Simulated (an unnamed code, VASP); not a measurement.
# AlBiF2: VASP beside the unnamed code

Contents of INCAR:

```
SYSTEM = AlBiF2
  PREC = Accurate
  ENCUT = 520
  EDIFF = 1E-6
  ISMEAR = 0
  SIGMA = 0.1
  LREAL = .False.
  LASPH = .True.
  NELM = 100
  ALGO = Normal
  ISIF = 2
  LWAVE = .False.
  LCHARG = .False.
  LDIPOL = .True.
  IDIPOL = 3
  DIPOL = 0.5 0.5 0.498
  GGA = PE
  IVDW = 12
  NBANDS = 24
```

The input KPOINTS:

```
regular mesh
0
Gamma
  6 6 1
  0 0 0
```

The input POSCAR:

```
AlBiF2
1.0
    4.3927700000      0.0000000000      0.0000000000
   -2.1963850000      3.8042504130      0.0000000000
    0.0000000000      0.0000000000     32.0000000000
Al Bi F
1 1 2
Direct
    0.3333333333      0.6666666667      0.5140104167
    0.6666666667      0.3333333333      0.4859895833
    0.3333333333      0.6666666667      0.5696354167
    0.6666666667      0.3333333333      0.4219270833
```

Input for the unnamed code:

```yaml
crystal:
  lattice:
    - [4.39277, 0.0, 0.0]
    - [-2.196385, 3.804250413, 0.0]
    - [0.0, 0.0, 32.0]
  atoms:
    - { symbol: Al, position: [0.3333333333, 0.6666666667, 0.5140104167] }
    - { symbol: Bi, position: [0.6666666667, 0.3333333333, 0.4859895833] }
    - { symbol: F, position: [0.3333333333, 0.6666666667, 0.5696354167] }
    - { symbol: F, position: [0.6666666667, 0.3333333333, 0.4219270833] }
  periodic: [true, true, false]
basis:
  ecutwfc: 420
kpoints:
  mp_grid: { grid: [6, 6, 1] }
hamiltonian:
  xc: pbe
  dispersion: d3bj
scf:
  occupations: { method: gaussian, width: 0.1 }
output:
  forces: true
  stress: true
  eigenvalues: true
```

The cell was built by a generator and needn't be a form met in nature.

Alike in both runs: task single point; functional PBE; dispersion D3(BJ); k mesh 6 × 6 × 1; occupations gaussian, width 0.1 eV; no spin polarisation.

```csv
,VASP,unnamed code
version,VASP 6.6.1,unnamed code
potentials or method,"VASP PAW PBE potentials, release 64 (Al, Bi_d, F)","scalar-relativistic, plane waves, PAW"
plane-wave cutoff (eV),520,420
valence electrons in the cell,32,32
```

```tsv
	VASP	unnamed code	unnamed code less VASP
gap on the k mesh at the Fermi level (eV)	0.49	0.50	+0.006
least direct gap on the mesh (eV)	0.49	0.50	+0.006
rms of the force components (eV/Å)	0.813	0.845	+0.0314
```

Atom by atom the forces differ by 0.056 eV/Å (rms over components). The functional is the same, so the differences come from potentials, cutoffs and numerics. The unnamed code warned: «slab_cell_height_set».

Caveats: spin-orbit coupling is left out, which as a rule narrows the gap of such compounds by several tenths of an eV. PBE gaps usually lie below the measured ones, often by a third to a half.
